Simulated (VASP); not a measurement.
Input:

```yaml
crystal:
  lattice:
    - [-0.01553, 3.10612, 3.10612]
    - [3.09059, 0.00000, 3.09059]
    - [3.10612, 3.10612, -0.01553]
  atoms:
    - { symbol: Ga, position: [0.99929, 0.00071, 0.99929] }
    - { symbol: Sb, position: [0.25071, 0.24929, 0.25071] }
```

Method: PBE GGA, VASP's PBE PAW potentials (set 64) (plane waves; VASP). Numerical set-up: 480 eV cut-off, 10×10×10 Γ-centred mesh, first-order Methfessel-Paxton smearing of 0.10 eV, potentials Ga_d Sb.

Unless said otherwise, spin-orbit coupling is left out, though it shifts the bands of the heavy elements here.

Estimate the energy per atom (σ→0), band gap (on the k-mesh) with the smallest direct gap where there is one.

| Quantity | Result |
|---|---|
| band gap (on the k-mesh) | none (metal, semimetal or under 0.01 eV) |
| energy per atom (σ→0) | -3.685 eV/atom |

The absolute energy has meaning only against runs of the same code, potentials and settings.

The compound is GaSb in the zinc blende structure. This cell was strained or had an atom moved on purpose. Symmetry was kept, so distortions that lower it aren't found.
